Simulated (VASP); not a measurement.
These are r2SCAN meta-GGA, VASP's PBE PAW potentials (set 64) (plane waves; VASP) values and carry that method's errors. Each cell was relaxed at this level, without spin-orbit coupling.

Task: Which of these comes out without a gap?
(A) Zn, P6_3/mmc (194)
(B) SrTe, Fm-3m (225)
(C) CaF2, Fm-3m (225)
(D) ZnF2, P4_2/mnm (136)

Result: A, Zn, P6_3/mmc (194). The others have gaps of 2.15 eV (SrTe, Fm-3m (225)), 7.97 eV (CaF2, Fm-3m (225)), 4.21 eV (ZnF2, P4_2/mnm (136)).
